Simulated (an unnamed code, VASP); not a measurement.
# GaN in two plane-wave programs, part 2 of 2

One calculation is typed for both programs; each brings its own data sets. How far apart do they land? Of the first pair: The structure shown is the start of the unnamed-code relaxation below; VASP solves that cell, so the two are compared at the walk's first step.

VASP 6.6.1 and the unnamed code.

So far: Starting point; the unnamed code: relaxation, LDA; VASP: single point, LDA, start cell, pair 1.

### 3. VASP: single point, LDA, start cell, pair 1 (continued)

Level of this step: LDA; plane waves and PAW (Ga_d, N) (VASP).

Numbers of over 12 decimals in the logs are rounded to 6 here.

Parts of OUTCAR (step 3):

```text
ion  position               nearest neighbor table
   1  0.333  0.667  0.000-   4 1.92   4 1.92   4 1.92   3 2.01
   2  0.667  0.333  0.500-   3 1.92   3 1.92   3 1.92   4 2.01
   3  0.333  0.667  0.377-   2 1.92   2 1.92   2 1.92   1 2.01
   4  0.667  0.333  0.877-   1 1.92   1 1.92   1 1.92   2 2.01

  LATTYP: Found a hexagonal cell.
 ALAT       =     3.1300000000
 C/A-ratio  =     1.7068760383

 Subroutine GETGRP returns: Found 12 space group operations
 (whereof  6 operations were pure point group operations)

The static configuration has the point symmetry C_3v.
 The point group associated with its full space group is C_6v.

 Found     30 irreducible k-points:

   k-points           NKPTS =     30   k-points in BZ     NKDIM =     30   number of bands    NBANDS=     24

   dimension x,y,z NGX =    24 NGY =   24 NGZ =   40
   dimension x,y,z NGXF=    48 NGYF=   48 NGZF=   80

   ENCUT  =  520.0 eV  38.22 Ry    6.18 a.u.   5.82  5.82  9.93*2*pi/ulx,y,z

   NELECT =      36.0000    total number of electrons

 k-points in reciprocal lattice and weights: Automatic mesh
   0.00000000  0.00000000  0.00000000       0.004
   0.12500000  0.00000000  0.00000000       0.023
   0.25000000  0.00000000  0.00000000       0.023
   0.37500000 -0.00000000  0.00000000       0.023
   0.50000000  0.00000000  0.00000000       0.012
   0.12500000  0.12500000  0.00000000       0.023
   0.25000000  0.12500000  0.00000000       0.047
   0.37500000  0.12500000  0.00000000       0.047
   0.25000000  0.25000000  0.00000000       0.023
[...]
0.25000000  0.25000000  0.50000000       0.023
   0.37500000  0.25000000  0.50000000       0.023

 average (electrostatic) potential at core
       1 -64.6437       2 -64.6437       3 -61.8930       4 -61.8930

 E-fermi :   6.1173

 k-point     1 :       0.0000    0.0000    0.0000
  band No.  band energies     occupation
    ...
     14       4.3226      2.00000
     15       4.3226      2.00000
     16       4.9950      2.00000
     17       5.2133      2.00000
     18       5.2133      2.00000
     19       7.0212      0.00000
     20       9.8089      0.00000
     21      13.9041      0.00000
     22      14.9827      0.00000
     23      15.3338      0.00000
    ...

 k-point     2 :       0.1250    0.0000    0.0000
  band No.  band energies     occupation
    ...
     14       3.2200      2.00000
     15       4.0036      2.00000
     16       4.0350      2.00000
     17       4.8686      2.00000
     18       5.0485      2.00000
     19       7.9987      0.00000
     20      10.6610      0.00000
     21      13.5333      0.00000
     22      14.3595      0.00000
     23      15.2749      0.00000
    ...

 k-point     3 :       0.2500    0.0000    0.0000
  band No.  band energies     occupation
    ...
     14       1.1924      2.00000
     15       2.2383      2.00000
     16       3.3398      2.00000
     17       4.4228      2.00000
     18       4.6397      2.00000
     19       9.2449      0.00000
     20      11.4071      0.00000
     21      12.2235      0.00000
     22      13.7661      0.00000
     23      14.9179      0.00000
    ...

  Total        0.7369922      0.7369925     -4.1264484      0.0000000      0.0000000      0.0000000
  in kB       26.0500032     26.0500125   -145.8549936      0.0000000      0.0000000      0.0000000
  external PRESSURE =     -31.2516593 kB  Pullay stress =       0.0000000 kB

  energy-cutoff  :      520.00
  volume of cell :       45.33
      direct lattice vectors                 reciprocal lattice vectors
     3.130000000  0.000000000  0.000000000     0.319488818  0.184456922  0.000000000
    -1.565000000  2.710660000  0.000000000     0.000000000  0.368913844  0.000000000
     0.000000000  0.000000000  5.342522000     0.000000000  0.000000000  0.187177517

 POSITION                                       TOTAL-FORCE (eV/Angst)
 -----------------------------------------------------------------------------------
      0.00000      1.80711      0.00000        -0.000000      0.000000      0.377276
      1.56500      0.90355      2.67126         0.000000     -0.000000      0.377276
      0.00000      1.80711      2.01413         0.000000      0.000000     -0.377276
      1.56500      0.90355      4.68539        -0.000000     -0.000000     -0.377276
 -----------------------------------------------------------------------------------
    total drift:                               -0.000001      0.000576     -0.000005

  FREE ENERGIE OF THE ION-ELECTRON SYSTEM (eV)
  ---------------------------------------------------
  free  energy   TOTEN  =       -27.8234393451 eV

  energy  without entropy=      -27.8234393451  energy(sigma->0) =      -27.82343935

 total charge
# of ion       s       p       d       tot
------------------------------------------
    1        0.800   0.922  10.184  11.906
    2        0.800   0.922  10.184  11.906
    3        1.210   2.495   0.000   3.704
    4        1.210   2.495   0.000   3.704
--------------------------------------------------
tot          4.019   6.834  20.368  31.222

[... 3 further parts left out ...]
```

The run ends at a pressure of -3.13 GPa, with forces up to 0.38 eV/Å.

### 4. Comparison

Known differences besides the potentials themselves: the two LDA forms differ slightly; fixed occupations in the unnamed code, narrow Gaussian smearing in VASP; the cutoff is 420 eV in the unnamed code and 520 eV in VASP; VASP's log shows a relativistic correction to its local exchange, the unnamed code's none. Total energies have different zeros and are not compared.

Forces (eV/Å; atoms numbered as in POSCAR):

```csv
atom,"unnamed code x, y, z","VASP x, y, z"
Ga1,"0.000, 0.000, 0.356","0.000, 0.000, 0.377"
Ga2,"0.000, 0.000, 0.356","0.000, 0.000, 0.377"
N3,"0.000, 0.000, -0.355","0.000, 0.000, -0.377"
N4,"0.000, 0.000, -0.355","0.000, 0.000, -0.377"
```

The forces differ by 13 meV/Å r.m.s., which is 5.8 % of the r.m.s. force of 0.218 eV/Å (both taken over all components).

### 5. The unnamed code: relaxation, LDA

This run makes the geometry at which the two programs are then compared. The cell compared in this pair holds 43.74 Å³, against 45.33 Å³ for the pair before.

The structure compared here is the end of the unnamed-code relaxation.

This is the run of step 2 again, met here at its other cell.

### 6. VASP: single point, LDA, cell relaxed in part, pair 2

The same cell, functional (in two slightly different forms) and mesh now go to VASP, with its own data sets.

Input file INCAR:

```
SYSTEM = GaN
PREC = Accurate
ENCUT = 600
EDIFF = 1E-06
NELM = 120
ISMEAR = 0
SIGMA = 0.01
LREAL = .FALSE.
ALGO = Normal
GGA = CA
NBANDS = 24
LORBIT = 11
LWAVE = .FALSE.
LCHARG = .FALSE.
ISIF = 2
LASPH = .TRUE.
GGA_COMPAT = .FALSE.
EFERMI = MIDGAP
```

Input file POSCAR:

```
GaN
1.0
    3.1300000000      0.0000000000      0.0000000000
   -1.5650000000      2.7106595138      0.0000000000
    0.0000000000      0.0000000000      5.1558093412
Ga N
2 2
Direct
    0.3333333333      0.6666666667      0.0012030439
    0.6666666667      0.3333333333      0.5012030439
    0.3333333333      0.6666666667      0.3757969561
    0.6666666667      0.3333333333      0.8757969561
```

Input file KPOINTS:

```
Automatic mesh
0
Gamma
8 8 4
0 0 0
```

The projector-augmented-wave data sets are Ga_d and N (LDA family, release 64).

Launch:

```sh
> mpirun -np 1 vasp_std
```

Log:

```text
[... set-up lines as in an earlier step ...]
 entering main loop
       N       E                     dE             d eps       ncg     rms          rms(c)
DAV:   1     0.289657631253E+03    0.28966E+03   -0.19717E+04  1544   0.308E+03
DAV:   2     0.315295191648E+01   -0.28650E+03   -0.27218E+03  1568   0.555E+02
DAV:   3    -0.311277272015E+02   -0.34281E+02   -0.33995E+02  1744   0.151E+02
DAV:   4    -0.320938072377E+02   -0.96608E+00   -0.96425E+00  1712   0.278E+01
[...]
DAV:  16    -0.279003297844E+02    0.10559E-04   -0.13233E-05  1848   0.332E-02    0.300E-02
DAV:  17    -0.279003260560E+02    0.37284E-05   -0.10136E-05  2136   0.261E-02    0.897E-03
DAV:  18    -0.279003259989E+02    0.57152E-07   -0.91982E-07   984   0.679E-03
   1 F= -.27900326E+02 E0= -.27900326E+02  d E =0.000000E+00
```

Parts of OUTCAR (step 6):

```text
  Total        1.1713618      1.1713618      0.2733467      0.0000000      0.0000000      0.0000000
  in kB       42.9027863     42.9027863     10.0117098      0.0000000      0.0000000      0.0000000
  external PRESSURE =      31.9390941 kB  Pullay stress =       0.0000000 kB

 POSITION                                       TOTAL-FORCE (eV/Angst)
 -----------------------------------------------------------------------------------
     -0.00000      1.80711      0.00620         0.000000     -0.000000      0.004327
      1.56500      0.90355      2.58411        -0.000000      0.000000      0.004327
     -0.00000      1.80711      1.93754        -0.000000      0.000000     -0.004327
      1.56500      0.90355      4.51544        -0.000000     -0.000000     -0.004327
 -----------------------------------------------------------------------------------
    total drift:                               -0.000000     -0.000000      0.000576

  FREE ENERGIE OF THE ION-ELECTRON SYSTEM (eV)
  ---------------------------------------------------
  free  energy   TOTEN  =       -27.9003259989 eV

  energy  without entropy=      -27.9003259989  energy(sigma->0) =      -27.90032600

[... 1 part as in an earlier step ...]

[... 2 further parts left out ...]
[key lines of the parts left out:]
E-fermi :   6.6701
```

The run ends at a pressure of 3.19 GPa, with forces up to 0.0043 eV/Å.

### 7. Side by side

What differs besides the data sets and the points named for the pairs above, as far as they apply: the cutoff is 420 eV in the unnamed code and 600 eV in VASP; the unnamed code's pressure holds a Pulay correction, VASP's none. Total energies have different zeros and are not compared.

Both answers:

```csv
quantity,unnamed code,VASP,difference
pressure (GPa),2.16,3.19,-1.04
gap on the k mesh (eV),2.156,2.172,-0.016
```

The largest component of a force difference here is 4 meV/Å. A gap on the mesh is an upper bound, since the band edges may lie between its points.

### 8. Outcome

```json
{
 "r.m.s. force difference (single point, LDA, start cell, pair 1)": "5.8 % of the r.m.s. force",
 "difference in pressure (single point, LDA, cell relaxed in part, pair 2)": "-1.0 GPa"
}
```

The r.m.s. force difference is 5.8 % of the r.m.s. force (single point, LDA, start cell, pair 1), beyond the 3 % picked in this series as the mark of a large difference. What causes the difference of the single point, LDA, start cell, pair 1 pair stays open here. What causes the difference of the single point, LDA, cell relaxed in part, pair 2 pair stays open here. Such differences can come from data sets, numerical settings and the points named under the comparisons, not from the functional's error against experiment.

[Lines on the potential files, build, host, timing and source positions are cut from VASP's logs without a mark.]

[Logs are printed without paths, hosts, clocks, repeated set-up lines and the standing remarks that a program may print on its own settings, such as how far it seeks lower states.]

[Hosts, paths, dates, database ids (printed as entryN), source tags and the programs' standing remarks are cut or masked in the printed files.]

[VASP runs that did not converge can be left out without a line of their own.]
